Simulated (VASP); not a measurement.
```xyz
12
Lattice="3.6363 0.0000 0.0000 0.0000 5.1425 0.0000 0.0000 0.0000 25.9163" Properties=species:S:1:pos:R:3 pbc="T T T"
Li     0.0000     0.0000     8.4128
Li     1.8182     2.5713    10.2309
Li     0.0000     0.0000    12.0491
Li     1.8182     2.5713    13.8672
Li     0.0000     0.0000    15.6854
Li     1.8182     2.5713    17.5036
Cl     1.8182     0.0000    10.2309
Cl     0.0000     2.5713     8.4128
Cl     1.8182     0.0000    13.8672
Cl     0.0000     2.5713    12.0491
Cl     1.8182     0.0000    17.5036
Cl     0.0000     2.5713    15.6854
```

Method: PBE GGA, VASP's PBE PAW potentials (set 64) (plane waves; VASP 6.6.1). Settings: PREC = Normal, EDIFF = 1E-5, 450 eV cut-off, 6×4×1 Γ-centred mesh, Gaussian smearing of 0.050 eV, potentials Li_sv Cl.

Question: The ions are relaxed. Predict the relaxed structure.

Answer: 
```xyz
12
Lattice="3.6363 0.0000 0.0000 0.0000 5.1425 0.0000 0.0000 0.0000 25.9163" Properties=species:S:1:pos:R:3 pbc="T T T"
Li     0.0000     0.0000     8.7220
Li     1.8182     2.5713     9.9580
Li     0.0000     0.0000    12.1962
Li     1.8182     2.5713    13.7201
Li     0.0000     0.0000    15.9583
Li     1.8182     2.5713    17.1943
Cl     1.8182     0.0000    10.2172
Cl     0.0000     2.5713     8.3564
Cl     1.8182     0.0000    13.8801
Cl     0.0000     2.5713    12.0363
Cl     1.8182     0.0000    17.5599
Cl     0.0000     2.5713    15.6992
```

Question: How much energy does the relaxation gain?

Answer: The energy (σ→0) changes by -22.1 meV/atom, in 10 ionic steps.

The cell is a thin slab with vacuum, built from LiCl (rock salt): (110) face.
